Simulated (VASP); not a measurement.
```
CELL_PARAMETERS angstrom
      1.78002    -3.08309     0.00000
      1.78002     3.08309     0.00000
      0.00000     0.00000     5.56512
ATOMIC_POSITIONS crystal
  Tb 0.33333 0.66667 0.25000
  Tb 0.66667 0.33333 0.75000
```

These are PBEsol GGA, VASP's PBE PAW potentials (set 64) (plane waves; VASP 6.6.1) values and carry that method's errors. Run with 480 eV cut-off, 12×12×6 Γ-centred mesh, first-order Methfessel-Paxton smearing of 0.10 eV, potentials Tb_3.

The 4f electrons are frozen in the core of the lanthanide potential, so 4f levels and their magnetism are missing. Energy and stress use the plane-wave basis of the starting cell.

Q: The ions, cell shape and volume at an external pressure of 10.0 GPa are relaxed. Predict the relaxed structure.

A: 
```
CELL_PARAMETERS angstrom
      1.65447    -2.86563     0.00000
      1.65447     2.86563     0.00000
      0.00000     0.00000     5.34869
ATOMIC_POSITIONS crystal
  Tb 0.33333 0.66667 0.25000
  Tb 0.66667 0.33333 0.75000
```
Space group P6_3/mmc (194), at a tolerance of 0.03 Å.

Q: How do energy and volume change from the first to the last step?

A: The energy (σ→0) changes by +143.7 meV/atom and the volume by -17.0 %, in 11 ionic steps.

The crystal is elemental Tb, a metal, in the hcp structure. This run relaxes it under an external pressure of 10 GPa. Symmetry was kept, so distortions that lower it aren't found. Nor are other stackings of the close-packed layers, to which real Tb changes from hcp below this pressure.
